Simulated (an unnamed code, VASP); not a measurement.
# Cross-check of HfSi2P4 (HfSi2P4 monolayer) between VASP and the unnamed code

Aim: how closely do two programs agree when they are given the same cell, functional and k mesh? The cell is taken from a series of runs on this material, whose earlier steps may have relaxed, scaled, displaced or heated it; both programs get it as it stands.

Method: plane waves, with VASP 6.6.1 beside it; PBE with D3(BJ), in the unnamed code.

### 1. Set-up

The cell holds 7 atoms: 4 P, 2 Si and 1 Hf. Its edges and angles: a = 3.586 Å, b = 3.586 Å, c = 27.472 Å, α = 90.0°, β = 90.0°, γ = 120.0°. Vacuum lies along c.

### 2. VASP: single point, PBE with D3(BJ)

A single point takes one fixed geometry, so differences don't come from the geometry; what else differs is listed under the comparison.

Lines of VASP's logs that name or quote its potential files are left out.

File INCAR:

```
SYSTEM = HfSi2P4
PREC = Accurate
ENCUT = 400
EDIFF = 1E-06
NELM = 120
ISMEAR = -1
SIGMA = 0.02585
LREAL = .FALSE.
ALGO = Normal
GGA = PE
IVDW = 12
NBANDS = 26
LASPH = .TRUE.
LORBIT = 11
LWAVE = .FALSE.
LCHARG = .FALSE.
ISIF = 2
LDIPOL = .TRUE.
IDIPOL = 3
DIPOL = 0.5 0.5 0.5
LVHAR = .TRUE.
GGA_COMPAT = .FALSE.
NELMDL = -8
KPAR = 2
```

File POSCAR:

```
HfSi2P4
1.0
    3.5859128506      0.0000000000      0.0000000000
   -1.7929564253      3.1054916244      0.0000000000
    0.0000000000      0.0000000000     27.4721739828
P Si Hf
4 2 1
Direct
    0.0000000000      0.0000000000      0.3276042153
    0.3333333333      0.6666666667      0.4443916677
    0.3333333333      0.6666666667      0.5556083323
    0.0000000000      0.0000000000      0.6723957847
    0.3333333333      0.6666666667      0.3632583035
    0.3333333333      0.6666666667      0.6367416965
    0.0000000000      0.0000000000      0.5000000000
```

File KPOINTS:

```
Automatic mesh
0
Gamma
18 18 1
0 0 0
```

PAW data sets: P, Si and Hf_pv (PBE family, release 64).

Started as:

```
> mpirun -np 2 vasp_std
```

Numbers of over 12 decimals in the logs are rounded to 6 here.

The program printed:

```text
[banner, memory and clock lines left out]
running    2 mpi-ranks, on    1 nodes
 distrk:  each k-point on    1 cores,    2 groups
 distr:  one band on    1 cores,    1 groups

 POSCAR found type information on POSCAR P SiHf
 POSCAR found :  3 types and       7 ions
 LDA part: xc-table for (Slater+PW92), standard interpolation
 POSCAR, INCAR and KPOINTS ok, starting setup
 FFT: planning ... GRIDC
 FFT: planning ... GRID_SOFT
 FFT: planning ... GRID
 WAVECAR not read
 entering main loop
       N       E                     dE             d eps       ncg     rms          rms(c)
DAV:   1     0.156946306565E+03    0.15695E+03   -0.14201E+04  2244   0.932E+02
DAV:   2    -0.313180065456E+02   -0.18826E+03   -0.18423E+03  2436   0.198E+02
DAV:   3    -0.462186581116E+02   -0.14901E+02   -0.14709E+02  2412   0.533E+01
DAV:   4    -0.466608548754E+02   -0.44220E+00   -0.44105E+00  3022   0.103E+01
DAV:   5    -0.466694686170E+02   -0.86137E-02   -0.86092E-02  2768   0.126E+00
DAV:   6    -0.466698086596E+02   -0.34004E-03   -0.33999E-03  3112   0.219E-01
DAV:   7    -0.466698162571E+02   -0.75976E-05   -0.75967E-05  2760   0.275E-02
DAV:   8    -0.466698166678E+02   -0.41066E-06   -0.41076E-06  2344   0.500E-03    0.536E+01
DAV:   9    -0.449781719391E+02    0.16916E+01   -0.45011E+00  2114   0.858E+00    0.367E+01
DAV:  10    -0.449384372447E+02    0.39735E-01   -0.28521E+00  2450   0.802E+00    0.688E+00
DAV:  11    -0.448091469817E+02    0.12929E+00   -0.90800E-01  2462   0.486E+00    0.262E+00
DAV:  12    -0.448114848466E+02   -0.23379E-02   -0.59068E-02  2482   0.102E+00    0.152E+00
DAV:  13    -0.448120512076E+02   -0.56636E-03   -0.33221E-03  2598   0.385E-01    0.105E+00
DAV:  14    -0.448106268346E+02    0.14244E-02   -0.34644E-03  2534   0.246E-01    0.292E-01
[...]
DAV:  19    -0.448103035106E+02   -0.35209E-04   -0.11821E-05  2902   0.141E-02    0.225E-02
DAV:  20    -0.448103482249E+02   -0.44714E-04   -0.61036E-06  1934   0.753E-03    0.170E-02
DAV:  21    -0.448103632294E+02   -0.15004E-04   -0.79008E-07  1708   0.347E-03    0.933E-03
DAV:  22    -0.448104033672E+02   -0.40138E-04   -0.70528E-06  2008   0.877E-03    0.573E-03
DAV:  23    -0.448104117323E+02   -0.83651E-05   -0.90129E-07  1764   0.378E-03    0.763E-03
DAV:  24    -0.448104144243E+02   -0.26920E-05   -0.34542E-07  1382   0.280E-03    0.458E-03
DAV:  25    -0.448104167713E+02   -0.23470E-05   -0.32884E-07  1492   0.209E-03    0.121E-03
DAV:  26    -0.448104173832E+02   -0.61186E-06   -0.48049E-08  1156   0.988E-04
   1 F= -.47036743E+02 E0= -.47035620E+02  d E =-.224542E-02
```

From OUTCAR (step 2):

```text
ion  position               nearest neighbor table
   1  0.000  0.000  0.328-   5 2.29   5 2.29   5 2.29
   2  0.333  0.667  0.444-   5 2.23   7 2.57   7 2.57   7 2.57
   3  0.333  0.667  0.556-   6 2.23   7 2.57   7 2.57   7 2.57
   4  0.000  0.000  0.672-   6 2.29   6 2.29   6 2.29
   5  0.333  0.667  0.363-   2 2.23   1 2.29   1 2.29   1 2.29
   6  0.333  0.667  0.637-   3 2.23   4 2.29   4 2.29   4 2.29
   7  0.000  0.000  0.500-   2 2.57   3 2.57   2 2.57   3 2.57   2 2.57   3 2.57

  LATTYP: Found a hexagonal cell.
 ALAT       =     3.5859128506
 C/A-ratio  =     7.6611382171

 Subroutine GETGRP returns: Found 12 space group operations
 (whereof 12 operations were pure point group operations)

The static configuration has the point symmetry D_3h.

 Found     37 irreducible k-points:

   k-points           NKPTS =     37   k-points in BZ     NKDIM =     37   number of bands    NBANDS=     26

   dimension x,y,z NGX =    24 NGY =   24 NGZ =  180
   dimension x,y,z NGXF=    48 NGYF=   48 NGZF=  360

   ENCUT  =  400.0 eV  29.40 Ry    5.42 a.u.   5.85  5.85 44.80*2*pi/ulx,y,z

   NELECT =      38.0000    total number of electrons

 k-points in reciprocal lattice and weights: Automatic mesh
   0.00000000  0.00000000  0.00000000       0.003
   0.05555556  0.00000000  0.00000000       0.019
   0.11111111  0.00000000  0.00000000       0.019
   0.16666667 -0.00000000  0.00000000       0.019
   0.22222222  0.00000000  0.00000000       0.019
   0.27777778  0.00000000  0.00000000       0.019
   0.33333333  0.00000000  0.00000000       0.019
   0.38888889  0.00000000  0.00000000       0.019
   0.44444444  0.00000000  0.00000000       0.019
[...]
0.33333333  0.27777778  0.00000000       0.037
   0.33333333  0.33333333  0.00000000       0.006

 dipolmoment           0.000000      0.000000     -0.000000 electrons x Angstroem

 average (electrostatic) potential at core
       1 -88.8055       2 -88.0794       3 -88.0794       4 -88.8055       5 -90.4025
       6 -90.4025       7 -42.4854

 E-fermi :  -0.5646

 k-point     1 :       0.0000    0.0000    0.0000
  band No.  band energies     occupation
    ...
     13      -1.8425      2.00000
     14      -1.8425      2.00000
     15      -1.6115      2.00000
     16      -1.6115      2.00000
     17      -1.4636      2.00000
     18      -0.5049      0.18094
     19      -0.5049      0.18094
     20       0.2898      0.00000
     21       1.9217      0.00000
     22       2.0929      0.00000
    ...

 k-point     2 :       0.0556    0.0000    0.0000
  band No.  band energies     occupation
    ...
     15      -1.8283      2.00000
     16      -1.6297      2.00000
     17      -1.4703      2.00000
     18      -0.6000      1.59535
     19      -0.5685      1.07507
     20       0.3374      0.00000
     21       2.1247      0.00000
     22       2.1814      0.00000
     23       2.4413      0.00000
     24       2.4436      0.00000
    ...

 k-point     3 :       0.1111    0.0000    0.0000
  band No.  band energies     occupation
    ...
     15      -2.1332      2.00000
     16      -1.6093      2.00000
     17      -1.5231      2.00000
     18      -0.8639      1.99998
     19      -0.7399      1.99773
     20       0.3527      0.00000
     21       1.9803      0.00000
     22       2.0329      0.00000
     23       2.6482      0.00000
     24       2.8098      0.00000
    ...

 Edisp (eV)   -2.22633

  Total      -0.12180    -0.12180    -0.26134     0.00000    -0.00000     0.00000
  in kB      -0.63788    -0.63788    -1.36866     0.00000    -0.00000     0.00000
  external pressure =       -0.88 kB  Pullay stress =        0.00 kB

  energy-cutoff  :      400.00
  volume of cell :      305.93
      direct lattice vectors                 reciprocal lattice vectors
     3.585912851  0.000000000  0.000000000     0.278869019  0.161005103  0.000000000
    -1.792956425  3.105491624  0.000000000     0.000000000  0.322010207  0.000000000
     0.000000000  0.000000000 27.472173983     0.000000000  0.000000000  0.036400468

 POSITION                                       TOTAL-FORCE (eV/Angst)
 -----------------------------------------------------------------------------------
      0.00000      0.00000      9.00000         0.000000     -0.000000      0.021462
     -0.00000      2.07033     12.20841        -0.000000     -0.000000      0.010640
     -0.00000      2.07033     15.26377        -0.000000      0.000000     -0.010640
      0.00000      0.00000     18.47217         0.000000      0.000000     -0.021462
     -0.00000      2.07033      9.97950         0.000000      0.000000     -0.001903
     -0.00000      2.07033     17.49268         0.000000      0.000000      0.001903
      0.00000      0.00000     13.73609        -0.000000     -0.000000      0.000000
 -----------------------------------------------------------------------------------
    total drift:                                0.000000     -0.000000     -0.000000

  FREE ENERGIE OF THE ION-ELECTRON SYSTEM (eV)
  ---------------------------------------------------
  free  energy   TOTEN  =       -47.0367429414 eV

  energy  without entropy=      -47.0344975188  energy(sigma->0) =      -47.03562023

 vacuum level on the upper side and lower side of the slab         4.926         4.926

 total charge
# of ion       s       p       d       tot
------------------------------------------
    1        1.061   1.457   0.000   2.518
    2        1.024   1.575   0.000   2.600
    3        1.024   1.575   0.000   2.600
    4        1.061   1.457   0.000   2.518
    5        0.738   0.866   0.000   1.605
    6        0.738   0.866   0.000   1.605
    7        0.321   6.519   1.638   8.478
--------------------------------------------------
tot          5.968  14.317   1.638  21.923

[... 3 further parts left out ...]
```

### 3. The unnamed code: single point, PBE with D3(BJ)

The unnamed code runs on its PAW soft_1 files.

The same cell, functional, mesh and smearing now go to the unnamed code, which takes its cutoff from its data sets.

File input.yaml:

```yaml
crystal:
  lattice:
    - [3.5859128506, 0.0, 0.0]
    - [-1.7929564253, 3.1054916244, 0.0]
    - [0.0, 0.0, 27.4721739828]
  atoms:
    - { symbol: P, position: [0.0, 0.0, 0.3276042153] }
    - { symbol: Si, position: [0.3333333333, 0.6666666667, 0.3632583035] }
    - { symbol: P, position: [0.3333333333, 0.6666666667, 0.4443916677] }
    - { symbol: Hf, position: [0.0, 0.0, 0.5] }
    - { symbol: P, position: [0.3333333333, 0.6666666667, 0.5556083323] }
    - { symbol: Si, position: [0.3333333333, 0.6666666667, 0.6367416965] }
    - { symbol: P, position: [0.0, 0.0, 0.6723957847] }
kpoints:
  mp_grid: { grid: [18, 18, 1] }
  band_path:
    path: [[0, 0, 0], [0.5, 0, 0], [0.33333333, 0.33333333, 0], [0, 0, 0]]
    npoints: 16
hamiltonian:
  xc: pbe
  dispersion: d3bj
  pseudopotentials: { kind: paw, paw: { folder: soft_1 } }
scf:
  occupations: { method: fermi_dirac, width: 0.02585 }
  convergence: { dr2_threshold: 1.0e-10 }
efield:
  axis: 3
  dipole_correction: true
  ramp_position: 0.97
  ramp_width: 0.06
  amplitude: 0
output:
  dos: { projected: true, e_range: [-6, 5] }
  write_potential: true
  write_density: true
  volumetric_format: npy
  elf: true
```

Started as:

```
> dft run input.yaml --threads 2 --pin off --max-ram 3072MiB --backend cpu --events-out ev --progress --plain --runs-dir out
```

The program printed:

```text
Engine: dft, aarch64-unknown-linux-gnu
Pseudopotentials: kind: paw
Pseudopotential: P, paw, valence charge 5, recommended cutoff 420 eV (normal), soft_1/P.paw
Pseudopotential: Si, paw, valence charge 4, recommended cutoff 420 eV (normal), soft_1/Si.paw
Pseudopotential: Hf, paw, valence charge 26, recommended cutoff 420 eV (normal), soft_1/Hf.paw
Functional definition: PBE
  parameter kappa = 0.804
  parameter beta = 0.066725
  exchange = pbe_x(kappa = kappa, mu = beta*pi^2/3)
  correlation = pbe_c(beta = beta)
Crystal: 7 atoms, lattice volume = 305.931 Å³
Basis set: ecut = 420 eV, 5893 PW (Γ)
Bands: 34, of which v1, the nominal top of the filled ones, is band 27 counted from 1 (26 counted from 0)
Symmetry: 6 space group operations
k-points: 37 of 324 (time reversal used)
Non-local potential: P, projectors of the file, l = 0: 2, l = 1: 2, l = 2: 1
Non-local potential: Si, projectors of the file, l = 0: 2, l = 1: 2, l = 2: 1
Non-local potential: Hf, projectors of the file, l = 0: 3, l = 1: 2, l = 2: 2, l = 3: 3
PAW form: soft (Blöchl's): semilocal exchange-correlation on the pseudo side does not see the compensation charge
PAW one-centre angular grid: P, 110 points (default); XC on 64 Gauss nodes
PAW one-centre angular grid: Si, 110 points (default); XC on 64 Gauss nodes
PAW one-centre angular grid: Hf, 590 points (default); XC on 64 Gauss nodes
Initial density: superposition of atomic densities (neutral atoms: chi_scale 0, normalization atom)
Initial wavefunctions: pseudopotential atomic-orbital guess
Functional: x = pbe(κ = 0.804, μ = 0.219515), c = pbe(β = 0.066725)
SCF iter   1: F=—  HF=-20022.494430 eV  |F-HF|=—  |Δ(HF+E_count)|=         —  Δρ=3.27e-2  dr2=4.80e0  ethr=3.10e-3  p=0.000 e·Å  D=7.99e-14 V/Å  ΔV_dip=-0.00 eV  dr2_dipole=8.79e-9  V_vac-E_F(+/−)=7.19/7.19 eV  ⟨swp⟩=10.2  Hψ=7735  notcnv=0
efield: sawtooth ramp at fractional position 0.9700 (set: `efield.ramp_position`, or a place that a band, a saddle search or an elastic batch's reference lends), width 0.0600; the density the first Hamiltonian is built on has a dipole p = 0.000 e·Å; the dipole correction subtracts the counter field D = 7.99e-14 V/Å, which shifts the + side's vacuum level by -0.00 eV against the − side's; the planar-averaged density in the ramp window peaks in size at 2.6e-6 e/Å³
preconditioner: auto → Resta (q_TF=auto, 2.043 Å⁻¹)  ε∞=3.1  [insulator: Δε(μ)=0.272 eV  Ē_g=9.836 eV  σ=0.026 eV  W_gap=0.99  n_scr=34 (ndim 8)  ℏωp=14.4 eV  f_vac=0.518  D(μ)=0.01/eV (n_scr^D=0)  ε∞_Penn≈3.1  vacuum switching on, ρ_ref=7.0e-3 e/Å³]
SCF iter   2: F=—  HF=-20021.409309 eV  |F-HF|=—  |Δ(HF+E_count)|=    1.09e0  Δρ=1.58e-2  dr2=6.95e-1  ethr=3.10e-3  p=-0.000 e·Å  D=-1.78e-5 V/Å  ΔV_dip=0.00 eV  dr2_dipole=8.46e-8  V_vac-E_F(+/−)=5.84/5.84 eV  ⟨swp⟩=3.8  Hψ=2490  notcnv=0  defer=65
preconditioner: auto → LDOS  [metal: Δε(μ)=0.051 eV  Ē_g=9.896 eV  σ=0.026 eV  W_gap=0.45  n_scr=34 (ndim 8)  ℏωp=14.4 eV  f_vac=0.520  D(μ)=0.87/eV (n_scr^D=6)  β→1.0]
SCF iter   3: F=—  HF=-20021.424925 eV  |F-HF|=—  |Δ(HF+E_count)|=   1.56e-2  Δρ=5.95e-3  dr2=8.28e-1  ethr=1.29e-3  p=0.000 e·Å  D=7.96e-5 V/Å  ΔV_dip=-0.00 eV  dr2_dipole=1.27e-6  V_vac-E_F(+/−)=6.22/6.22 eV  ⟨swp⟩=3.9  Hψ=2577  notcnv=0  defer=65
SCF iter   4: F=—  HF=-20021.310676 eV  |F-HF|=—  |Δ(HF+E_count)|=   1.14e-1  Δρ=2.62e-3  dr2=1.32e-1  ethr=1.29e-3  p=-0.000 e·Å  D=-4.20e-5 V/Å  ΔV_dip=0.00 eV  dr2_dipole=1.45e-7  V_vac-E_F(+/−)=5.21/5.21 eV  ⟨swp⟩=4.5  Hψ=2717  notcnv=0  defer=62
SCF iter   5: F=—  HF=-20021.288259 eV  |F-HF|=—  |Δ(HF+E_count)|=   2.24e-2  Δρ=7.11e-4  dr2=1.81e-3  ethr=2.45e-4  p=-0.000 e·Å  D=-2.43e-6 V/Å  ΔV_dip=0.00 eV  dr2_dipole=5.87e-9  V_vac-E_F(+/−)=5.49/5.49 eV  ⟨swp⟩=3.3  Hψ=1990  notcnv=0  defer=62
SCF iter   6: F=—  HF=-20021.287927 eV  |F-HF|=—  |Δ(HF+E_count)|=   3.32e-4  Δρ=2.03e-4  dr2=1.96e-4  ethr=3.35e-6  p=0.000 e·Å  D=3.38e-6 V/Å  ΔV_dip=-0.00 eV  dr2_dipole=1.64e-10  V_vac-E_F(+/−)=5.49/5.49 eV  ⟨swp⟩=2.4  Hψ=2324  notcnv=0  defer=62
SCF iter   7: F=—  HF=-20021.288004 eV  |F-HF|=—  |Δ(HF+E_count)|=   7.71e-5  Δρ=9.34e-5  dr2=5.15e-5  ethr=3.64e-7  p=-0.000 e·Å  D=-2.67e-6 V/Å  ΔV_dip=0.00 eV  dr2_dipole=6.60e-10  V_vac-E_F(+/−)=5.50/5.50 eV  ⟨swp⟩=2.0  Hψ=2193  notcnv=0  defer=62
SCF iter   8: F=—  HF=-20021.288016 eV  |F-HF|=—  |Δ(HF+E_count)|=   1.16e-5  Δρ=3.48e-5  dr2=4.03e-6  ethr=9.54e-8  p=0.000 e·Å  D=1.86e-6 V/Å  ΔV_dip=-0.00 eV  dr2_dipole=2.19e-10  V_vac-E_F(+/−)=5.50/5.50 eV  ⟨swp⟩=2.0  Hψ=2011  notcnv=0  defer=62
SCF iter   9: F=—  HF=-20021.288108 eV  |F-HF|=—  |Δ(HF+E_count)|=   9.25e-5  Δρ=1.35e-5  dr2=5.89e-7  ethr=7.46e-9  p=-0.000 e·Å  D=-2.80e-6 V/Å  ΔV_dip=0.00 eV  dr2_dipole=4.72e-10  V_vac-E_F(+/−)=5.50/5.50 eV  ⟨swp⟩=2.1  Hψ=2067  notcnv=0  defer=62
SCF iter  10: F=—  HF=-20021.288109 eV  |F-HF|=—  |Δ(HF+E_count)|=   6.56e-7  Δρ=2.58e-6  dr2=6.09e-8  ethr=1.09e-9  p=0.000 e·Å  D=7.22e-6 V/Å  ΔV_dip=-0.00 eV  dr2_dipole=3.14e-9  V_vac-E_F(+/−)=5.50/5.50 eV  ⟨swp⟩=2.0  Hψ=2176  notcnv=0  defer=62
SCF iter  11: F=—  HF=-20021.288109 eV  |F-HF|=—  |Δ(HF+E_count)|=   1.62e-9  Δρ=1.00e-6  dr2=1.13e-8  ethr=1.13e-10  p=-0.000 e·Å  D=-7.23e-6 V/Å  ΔV_dip=0.00 eV  dr2_dipole=3.14e-9  V_vac-E_F(+/−)=5.50/5.50 eV  ⟨swp⟩=2.3  Hψ=2066  notcnv=0  defer=62
SCF iter  12: F=—  HF=-20021.288109 eV  |F-HF|=—  |Δ(HF+E_count)|=  1.82e-11  Δρ=4.86e-7  dr2=2.90e-9  ethr=2.10e-11  p=0.000 e·Å  D=3.86e-6 V/Å  ΔV_dip=-0.00 eV  dr2_dipole=8.98e-10  V_vac-E_F(+/−)=5.50/5.50 eV  ⟨swp⟩=2.5  Hψ=1634  notcnv=0  defer=62
SCF iter  13: F=—  HF=-20021.288109 eV  |F-HF|=—  |Δ(HF+E_count)|=  6.55e-11  Δρ=1.97e-7  dr2=1.79e-10  ethr=5.37e-12  p=0.000 e·Å  D=7.09e-7 V/Å  ΔV_dip=-0.00 eV  dr2_dipole=2.42e-11  V_vac-E_F(+/−)=5.50/5.50 eV  ⟨swp⟩=2.0  Hψ=1638  notcnv=0  defer=62
SCF iter  14: F=-20021.288109 eV  HF=-20021.288109 eV  |F-HF|=6.18e-11  |Δ(HF+E_count)|=  1.96e-10  Δρ=7.08e-8  dr2=3.90e-11  ethr=1.00e-12  p=0.000 e·Å  D=1.99e-7 V/Å  ΔV_dip=-0.00 eV  dr2_dipole=3.77e-12  V_vac-E_F(+/−)=5.50/5.50 eV  ⟨swp⟩=14.2  Hψ=5477  notcnv=0
SCF 1 converged in 14 iterations: F = -20021.288109 eV  dr2 = 3.90e-11
  greatest PAW one-centre occupation: 0.998 electrons in one spin orbital (limit 2), on the Hf atom at site 3 (counted from 0), in its partial waves of l = 0
NSCF: frozen V_eff on 49 k-points
efield: sawtooth ramp at fractional position 0.9700 (kept from the solve that this one continues, or follows in the run), width 0.0600; the density the first Hamiltonian is built on has a dipole p = 0.000 e·Å; the dipole correction subtracts the counter field D = 1.99e-7 V/Å, which shifts the + side's vacuum level by -0.00 eV against the − side's; the planar-averaged density in the ramp window peaks in size at 2.7e-6 e/Å³
WARN: The output density's exchange-correlation potential varies sharply where the density is thin. Do not read a vacuum level from v_tot or v_xc, or from such a field of the output density. On a cell that repeats whose density bears no net charge and no dipole along the vacuum's axis use v_es (v_loc + v_h of the components); under efield.dipole_correction with no amplitude use v_es + v_field, which holds any externa [...]
SCF converged after 14 iterations
Free energy (F): -20021.288109 eV
Harris-Foulkes:  -20021.288109 eV  (|F-HF|=6.18e-11)
Internal energy: -20021.285842 eV  (E = F + TS)
E sigma→0 (E₀):  -20021.286976 eV
Entropy (-TS):   -0.002266 eV (-0.324 meV/atom)
Fermi energy:    0.709325 eV
Dipole field:    D = -0.000002 V/Å  (p = -0.000003 e·Å, saw-weighted, corrected)
Work function:   Φ+ = 5.4992 eV   Φ− = 5.4991 eV
Levels:          The Fermi level and band energies are counted from a zero that moves with the ramp; work functions are not
--- Per-component energies (eV) ---
  E_band       = -589.174826
  E_kinetic    = 767.167344
  E_local      = -58925.911967  (includes V_loc(G=0)·N_el)
  E_nonlocal   = 234.402130
  E_hartree    = 29012.061980
  E_xc         = -671.715618
  E_vxc        = -595.240104  (∫ρ·V_xc dr)
  E_paw        = -10953.524940  (= ΣΔE_a)
  E_vpaw       = -93.717162  (= ΣTr[D̂ρ^β])
  E_aug_tail   = 0.000154  (compensation charges beyond the density's cutoff)
  E_efield     = 0.000000  (sawtooth field / dipole correction)
  E_vefield    = 0.000000  (∫n·V_field dr)
  E_ewald      = 20518.461668
  E_disp       = -2.226594  (pairwise vdW)
  E_smearing   = -0.002266  (= −TS)
  E_closure    = 0.000000  (closes the sum)
  Σ components = -20021.288109   (vs F -20021.288109, Δ=0.00e0)
--- Band table (eV; the first three rows and the last of 37) ---
  k-point 0: bands = [... 23 lower, -0.3486, -0.1874, 0.7732, 0.7732, 1.5526, 3.1702, 3.3441, 3.6188, ... 3 higher]
  k-point 1: bands = [... 23 lower, -0.3657, -0.1932, 0.6780, 0.7093, 1.6016, 3.3760, 3.4368, 3.6990, ... 3 higher]
  k-point 2: bands = [... 23 lower, -0.3424, -0.2454, 0.4138, 0.5370, 1.6186, 3.2385, 3.2897, 3.9114, ... 3 higher]
  k-point 36: bands = [... 23 lower, -2.0205, -1.7465, -0.6355, 0.1873, 2.1455, 3.0564, 3.0567, 3.5745, ... 3 higher]
```

It took 36 s on 2 threads of Arm Neoverse V2, shared host; peak memory 0.73 GiB.

### 4. Comparison

Known differences besides the potentials themselves: the data sets hold 54 valence electrons in the unnamed code (on its PAW soft_1 files) and 38 in VASP; the cutoff is 420 eV in the unnamed code and 400 eV in VASP. Total energies have different zeros and are not compared.

Compared:

```csv
quantity,unnamed code,VASP,difference
"work function, lower of the two faces (eV)",5.50,5.49,+0.01
"work function, higher of the two faces (eV)",5.50,5.49,+0.01
```

Where the cell holds vacuum, a pressure given here is an average over it and none of the material.

### 5. Results

| Property | Result |
| --- | --- |
| difference in work function, higher of the two faces (single point, PBE with D3(BJ)) | 0.0086 eV |

In words: The difference in work function, higher of the two faces is 0.0086 eV (single point, PBE with D3(BJ)). The data sets hold unlike numbers of valence electrons (54 in the unnamed code and 38 in VASP), so part of the differences may come from the potentials. How closely two codes agree says nothing of how well the functional describes the real material.

[Lines on the potential files, build, host, timing and source positions are cut from VASP's logs without a mark.]

[Logs are printed without paths, hosts, clocks, repeated set-up lines and the standing remarks that a program may print on its own settings, such as how far it seeks lower states.]

[Hosts, paths, dates, database ids (printed as entryN), source tags and the programs' standing remarks are cut or masked in the printed files.]

[VASP runs that did not converge can be left out without a line of their own.]
